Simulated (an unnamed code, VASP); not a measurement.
# SnF2 (1T-SnF2 monolayer): VASP beside the unnamed code

One calculation is typed for both programs; each brings its own data sets. How far apart do they land? The structure shown is the end of the unnamed-code relaxation below.

Main program and level: unnamed code; plane waves, with VASP 6.6.1 beside it; LDA.

## Step 1: Set-up

The cell holds 3 atoms: 2 F and 1 Sn. Its edges and angles: a = 3.806 Å, b = 3.806 Å, c = 35.575 Å, α = 90.0°, β = 90.0°, γ = 120.0°. Vacuum lies along c.

Coordinates:

```cif
data_structure
_symmetry_space_group_name_H-M 'P 1'
_symmetry_Int_Tables_number 1
_cell_length_a 3.8060
_cell_length_b 3.8060
_cell_length_c 35.5750
_cell_angle_alpha 90.000
_cell_angle_beta 90.000
_cell_angle_gamma 120.000
_cell_volume 446.29
loop_
_atom_site_label
_atom_site_type_symbol
_atom_site_fract_x
_atom_site_fract_y
_atom_site_fract_z
_atom_site_occupancy
F1 F 0.66667 0.33333 0.47415 1
F2 F 0.33333 0.66667 0.52585 1
Sn3 Sn 0.00000 0.00000 0.50000 1
```

## Step 2: unnamed code: relaxation, LDA

The unnamed code runs on its default PAW (the set named soft_2) files.

This run makes the geometry at which the two programs are then compared.

Contents of input.yaml:

```yaml
crystal:
  lattice:
    - [2.658653, 0.0, 0.0]
    - [-1.3293265, 2.3024610378, 0.0]
    - [0.0, 0.0, 35.5749637281]
  atoms:
    - { symbol: F, position: [0.6666666667, 0.3333333333, 0.4680257759] }
    - { symbol: Sn, position: [0.0, 0.0, 0.5] }
    - { symbol: F, position: [0.3333333333, 0.6666666667, 0.5319742241] }
  periodic: [true, true, false]
kpoints:
  mp_grid: { grid: [12, 12, 1] }
hamiltonian:
  xc: lda
scf:
  occupations: { method: fermi_dirac, width: 0.05 }
  convergence: { dr2_threshold: 1.0e-09 }
relax:
  f_tol: 0.004
  max_steps: 90
  cell: {}
output:
  write_potential: true
  write_density: true
  volumetric_format: npy
```

Launch:

```bash
$ dft run input.yaml --threads 4 --pin off --max-ram 6144MiB --backend cpu --events-out ev --progress --plain --runs-dir out
```

Numbers of over 12 decimals in the logs are rounded to 6 here.

Log:

```text
Warning: relax.cell: scf.convergence.dr2_threshold = 1e-9 eV is looser than the 1.99104382752e-10 eV advised for a relaxation that steers and ends on the stress (1e-10 eV for each atom of the cell: 3, times the square of relax.cell.stress_2d_tol = 0.05 N/m over 12.3 Å (the atoms' height at the walk's start and 5 Å past either face), 4.073e-2 GPa, over a crystal's default 0.05). What an SCF threshold leaves in a stress goes as its square root, and in the free energy as the threshold itself, and one threshold admits the most on a small cell: [figures from the program's tests cut] Set scf.convergence.dr2_threshold to 1.99104382752e-10 eV or tighter. [rest of the remark cut]
Engine: dft, x86_64-unknown-linux-gnu
Pseudopotentials: kind: paw
Pseudopotential: F, paw, valence charge 7, recommended cutoff 420 eV (normal), F.paw
Pseudopotential: Sn, paw, valence charge 14, recommended cutoff 420 eV (normal), Sn.paw
Functional definition: SPW92
  exchange = slater_x
  correlation = pw_c
Crystal: 3 atoms, lattice volume = 217.770 Å³
Basis set: ecut = 420 eV, 4349 PW (Γ)
Bands: 18, of which v1, the nominal top of the filled ones, is band 14 counted from 1 (13 counted from 0)
Symmetry: 12 space group operations
Space group: P-3m1 (ITA 164), of the structure as read, at distance tolerance 6.0e-5 Å
k-points: 19 of 144
Non-local potential: F, projectors of the file, l = 0: 2, l = 1: 2, l = 2: 1
Non-local potential: Sn, projectors of the file, l = 0: 2, l = 1: 2, l = 2: 2, l = 3: 2
PAW form: soft (Blöchl's): semilocal exchange-correlation on the pseudo side does not see the compensation charge
PAW frozen core: F, regenerated for the run's functional, and the local potential with it (the file was generated under x = pbe(κ = 0.804, μ = 0.219515), c = pbe(β = 0.066725))
PAW frozen core: Sn, regenerated for the run's functional, and the local potential with it (the file was generated under x = pbe(κ = 0.804, μ = 0.219515), c = pbe(β = 0.066725))
PAW one-centre angular grid: F, 110 points (default); XC on 64 Gauss nodes
PAW one-centre angular grid: Sn, 590 points (default); XC on 64 Gauss nodes
Initial density: superposition of atomic densities (neutral atoms: chi_scale 0, normalization atom), corrected by the library's trained network
Initial wavefunctions: pseudopotential atomic-orbital guess
Functional: x = slater, c = lda
SCF iter   1: F=—  HF=-7457.355908 eV  |F-HF|=—  |Δ(HF+E_count)|=         —  Δρ=6.46e-3  dr2=1.92e-1  ethr=1.77e-3  ⟨swp⟩=15.7  Hψ=8617  notcnv=0  defer=4
automatic band count: the SCF goes on with 22 bands, as 18 were too few: the levels above may hold too much charge
preconditioner: auto → LDOS  [metal: Δε(μ)=0.057 eV  Ē_g=22.686 eV  σ=0.050 eV  W_gap=0.27  n_scr=20 (ndim 8)  ℏωp=13.3 eV  f_vac=0.853  D(μ)=1.06/eV (n_scr^D=10)  β→1.0]
SCF iter   2: F=—  HF=-7457.338136 eV  |F-HF|=—  |Δ(HF+E_count)|=   1.78e-2  Δρ=3.75e-3  dr2=3.62e-2  ethr=6.85e-4  ⟨swp⟩=5.6  Hψ=1339  notcnv=0  defer=31
SCF iter   3: F=—  HF=-7457.326275 eV  |F-HF|=—  |Δ(HF+E_count)|=   1.19e-2  Δρ=1.28e-3  dr2=3.11e-3  ethr=1.29e-4  ⟨swp⟩=6.2  Hψ=1756  notcnv=0  defer=38
SCF iter   4: F=—  HF=-7457.325701 eV  |F-HF|=—  |Δ(HF+E_count)|=   5.74e-4  Δρ=3.38e-4  dr2=9.89e-4  ethr=1.11e-5  ⟨swp⟩=4.2  Hψ=1090  notcnv=0  defer=38
SCF iter   5: F=—  HF=-7457.325379 eV  |F-HF|=—  |Δ(HF+E_count)|=   3.22e-4  Δρ=1.18e-4  dr2=9.77e-5  ethr=3.53e-6  ⟨swp⟩=3.4  Hψ=878  notcnv=0  defer=38
SCF iter   6: F=—  HF=-7457.325407 eV  |F-HF|=—  |Δ(HF+E_count)|=   2.81e-5  Δρ=2.21e-5  dr2=2.71e-6  ethr=3.49e-7  ⟨swp⟩=4.1  Hψ=992  notcnv=0  defer=37
SCF iter   7: F=—  HF=-7457.325451 eV  |F-HF|=—  |Δ(HF+E_count)|=   4.38e-5  Δρ=9.53e-6  dr2=1.31e-7  ethr=9.68e-9  ⟨swp⟩=4.2  Hψ=1051  notcnv=0  defer=39
SCF iter   8: F=—  HF=-7457.325451 eV  |F-HF|=—  |Δ(HF+E_count)|=   1.17e-7  Δρ=1.97e-6  dr2=1.27e-8  ethr=4.69e-10  ⟨swp⟩=3.8  Hψ=896  notcnv=0  defer=38
SCF iter   9: F=—  HF=-7457.325451 eV  |F-HF|=—  |Δ(HF+E_count)|=   3.05e-8  Δρ=6.17e-7  dr2=1.09e-9  ethr=4.53e-11  ⟨swp⟩=3.9  Hψ=916  notcnv=0  defer=38
SCF iter  10: F=-7457.325451 eV  HF=-7457.325451 eV  |F-HF|=4.37e-11  |Δ(HF+E_count)|=   2.37e-9  Δρ=8.16e-8  dr2=1.22e-11  ethr=3.57e-12  ⟨swp⟩=14.3  Hψ=3081  notcnv=0
SCF 1 converged in 10 iterations: F = -7457.325451 eV  dr2 = 1.22e-11
[...]
Crystal: 3 atoms, lattice volume = 446.290 Å³
[...]
preconditioner: auto → Resta (q_TF=auto, 1.720 Å⁻¹)  ε∞=1.2  [insulator: Δε(μ)=2.119 eV  Ē_g=19.247 eV  σ=0.050 eV  W_gap=1.00  n_scr=18 (ndim 8)  ℏωp=9.3 eV  f_vac=0.862  D(μ)=0.00/eV (n_scr^D=0)  ε∞_Penn≈1.2  vacuum switching on, ρ_ref=2.7e-2 e/Å³]
SCF iter   2: F=—  HF=-7467.419287 eV  |F-HF|=—  |Δ(HF+E_count)|=   7.85e-6  Δρ=1.97e-5  dr2=1.28e-6  ethr=6.24e-8  ⟨swp⟩=2.2  Hψ=601  notcnv=0
SCF iter   3: F=—  HF=-7467.419316 eV  |F-HF|=—  |Δ(HF+E_count)|=   2.95e-5  Δρ=4.67e-6  dr2=3.94e-8  ethr=4.57e-9  ⟨swp⟩=2.7  Hψ=725  notcnv=0
SCF iter   4: F=—  HF=-7467.419316 eV  |F-HF|=—  |Δ(HF+E_count)|=   4.18e-8  Δρ=3.02e-6  dr2=2.61e-8  ethr=1.41e-10  ⟨swp⟩=2.7  Hψ=775  notcnv=0
SCF iter   5: F=-7467.419316 eV  HF=-7467.419316 eV  |F-HF|=2.16e-10  |Δ(HF+E_count)|=   6.27e-9  Δρ=4.36e-7  dr2=5.87e-10  ethr=3.57e-12  ⟨swp⟩=9.7  Hψ=3006  notcnv=0
SCF 24 converged in 5 iterations: F = -7467.419316 eV  dr2 = 5.87e-10
relax step  24: F+E_penalty+E_count = -7467.41931607 eV  Δ(F+E_penalty+E_count) = -2.925e-5 eV  max|allowed force component| = 1.432e-4 eV/Å  Δτ_max = 0.0021 Å  P = -0.001 N/m  Ω = 446.290 Å³  energy of the carried Pulay correction = -7.293e-3 eV  fix = [c, alpha, beta]  reactions: c -0.000 N/m  (5 SCF iters, accepted)
iter 1 solved again at ethr=4.53e-7 eV; its pass at ethr=3.10e-3 eV (dr2=1.27e-4 eV) is discarded
SCF iter   1: F=—  HF=-7467.426770 eV  |F-HF|=—  |Δ(HF+E_count)|=         —  Δρ=1.33e-4  dr2=1.18e-5  ethr=4.53e-7  ⟨swp⟩=4.4  Hψ=4424  notcnv=0
preconditioner: auto → Resta (q_TF=auto, 1.720 Å⁻¹)  ε∞=1.2  [insulator: Δε(μ)=2.121 eV  Ē_g=19.215 eV  σ=0.050 eV  W_gap=1.00  n_scr=18 (ndim 8)  ℏωp=9.3 eV  f_vac=0.862  D(μ)=0.00/eV (n_scr^D=0)  ε∞_Penn≈1.2  vacuum switching on, ρ_ref=2.7e-2 e/Å³]
SCF iter   2: F=—  HF=-7467.426927 eV  |F-HF|=—  |Δ(HF+E_count)|=   1.57e-4  Δρ=5.89e-5  dr2=5.74e-6  ethr=4.22e-8  ⟨swp⟩=2.9  Hψ=725  notcnv=0
SCF iter   3: F=—  HF=-7467.426990 eV  |F-HF|=—  |Δ(HF+E_count)|=   6.27e-5  Δρ=3.60e-5  dr2=1.23e-6  ethr=2.05e-8  ⟨swp⟩=3.0  Hψ=654  notcnv=0
SCF iter   4: F=—  HF=-7467.427059 eV  |F-HF|=—  |Δ(HF+E_count)|=   6.88e-5  Δρ=2.19e-6  dr2=5.95e-9  ethr=4.38e-9  ⟨swp⟩=2.8  Hψ=688  notcnv=0
SCF iter   5: F=-7467.427060 eV  HF=-7467.427060 eV  |F-HF|=2.77e-8  |Δ(HF+E_count)|=   8.99e-7  Δρ=3.30e-7  dr2=2.46e-10  ethr=3.57e-12  ⟨swp⟩=21.0  Hψ=3865  notcnv=0
SCF 25 converged in 5 iterations: F = -7467.427060 eV  dr2 = 2.46e-10
relax step  25: F+E_penalty+E_count = -7467.42705985 eV  Δ(F+E_penalty+E_count) = -7.744e-3 eV  max|allowed force component| = 9.187e-4 eV/Å  Δτ_max = 0.0000 Å  P = +0.040 N/m  Ω = 446.290 Å³  fix = [c, alpha, beta]  reactions: c +0.000 N/m  stress off target by 3.99e-2 N/m on what of the cell is left free  SCF on the basis re-selected at this cell (its energy is not comparable with the rows above)  (5 SCF iters)
basis re-selected at this cell: Δ(F+E_penalty+E_count) = -7.744e-3 eV, ΔP = +0.041 N/m vs the last step (what re-selecting the basis moved, of the pressure what is left beyond the Pulay correction that the steps carried, after the strain that the cell walked since its last selection, with what the two solves' SCF thresholds leave and, on support functions, any second-order correction that the steps lacked; it is no m [...]
WARN: The output density's exchange-correlation potential varies sharply where the density is thin. Do not read a vacuum level from v_tot or v_xc, or from such a field of the output density. On a cell that repeats whose density bears no net charge and no dipole along the vacuum's axis use v_es (v_loc + v_h of the components); under efield.dipole_correction with no amplitude use v_es + v_field, which holds any externa [...]
SCF converged after 5 iterations
Free energy (F): -7467.427060 eV
Harris-Foulkes:  -7467.427060 eV  (|F-HF|=2.77e-8)
Internal energy: -7467.427060 eV  (E = F + TS)
E sigma→0 (E₀):  -7467.427060 eV
Fermi energy:    -4.951115 eV
--- Per-component energies (eV) ---
  E_band       = -517.624188
  E_kinetic    = 595.134683
  E_local      = -47179.476554  (includes V_loc(G=0)·N_el)
  E_nonlocal   = 122.456563
  E_hartree    = 23361.906083
  E_xc         = -535.706873
  E_vxc        = -300.852065  (∫ρ·V_xc dr)
  E_paw        = -4363.430488  (= ΣΔE_a)
  E_vpaw       = -478.701847  (= ΣTr[D̂ρ^β])
  E_aug_tail   = 0.004045  (compensation charges beyond the density's cutoff)
  E_ewald      = 20531.034079
  E_core_change = 0.651402  (= ΣΔE_core)
  E_smearing   = -0.000000  (= −TS)
  E_closure    = -0.000000  (closes the sum)
  Σ components = -7467.427060   (vs F -7467.427060, Δ=0.00e0)
--- Forces (eV/Å), atoms counted from 1 ---
  atom   1  F      0.00000000     0.00000000     0.00091874
  atom   2  Sn    -0.00000000    -0.00000000     0.00000000
  atom   3  F      0.00000000    -0.00000000    -0.00091874
  max |Σ_I F_I| component: 4.21e-30 eV/Å
--- 2D stress c σ (N/m, compression-positive) ---
        0.039850       0.000000      -0.000000
        0.000000       0.039850       0.000000
       -0.000000       0.000000       0.000000
  P = ½ c Tr σ = 0.0399 N/m
--- Band table (eV; the first three rows and the last of 19) ---
  k-point 0: bands = [... 10 lower, -10.1254, -10.1254, -9.5745, -8.4259, -3.9198, -0.3648 (-0.3652°), -0.0641 (-0.0791°?), 0.1822, ... 4 higher]
  k-point 1: bands = [... 10 lower, -9.9994, -9.9722, -9.5244, -8.2545, -3.8188, -0.3873 (-0.3874°), 0.0311 (0.0163°?), 0.1427 (0.0919°?), ... 4 higher]
  k-point 2: bands = [... 10 lower, -9.9219, -9.8476, -9.4462, -7.8224, -3.5423, -0.7221 (-0.7221°), 0.2070 (0.2044°), 0.3155 (0.3015°?), ... 4 higher]
  k-point 18: bands = [... 10 lower, -10.3029, -9.3924, -9.3924, -6.0403, -1.7720, -0.7852, -0.7852, 2.8346 (2.8346°), ... 4 higher]
  ° read free of the cell's end (the report's vacuum.weakly_bound_levels)
  °? not known for the slab's own: over its row's bound_up_to_ev there, or no deeper under its free states than its continued_xc_part_ev in size
--- Relaxed structure (21 steps of the walk, 21 accepted, 4 SCFs on fresh bases) ---
  F+E_penalty+E_count = -7467.42705985 eV   max|allowed force component| = 9.187e-4 eV/Å   (the final SCF, on the basis selected at the relaxed cell)
  cell:  # Å, volume = 446.2904 Å³
    - [3.806021, 0.0, 0]
    - [-1.903011, 3.296111, 0]
    - [0, 0, 35.5749637281]
  atoms:
    - { symbol: F, position: [0.666667, 0.333333, 0.474146] }
    - { symbol: Sn, position: [0, 0, 0.5] }
    - { symbol: F, position: [0.333333, 0.666667, 0.525854] }
```

The job ended after 35 s (4 threads of AMD EPYC 7B13 (Zen 3), shared host; peak memory 0.74 GiB).

In the SCF lines HF is the Harris–Foulkes energy and dr2 the Hartree energy of the density residual, in eV; the loop may stop once dr2 is under the threshold and the program's other checks hold. Hψ counts applications of the Hamiltonian.

(Part 1 of 2 ends here.)

[Lines on the potential files, build, host, timing and source positions are cut from VASP's logs without a mark.]

[Logs are printed without paths, hosts, clocks, repeated set-up lines and the standing remarks that a program may print on its own settings, such as how far it seeks lower states.]

[Hosts, paths, dates, database ids (printed as entryN), source tags and the programs' standing remarks are cut or masked in the printed files.]

[VASP runs that did not converge can be left out without a line of their own.]
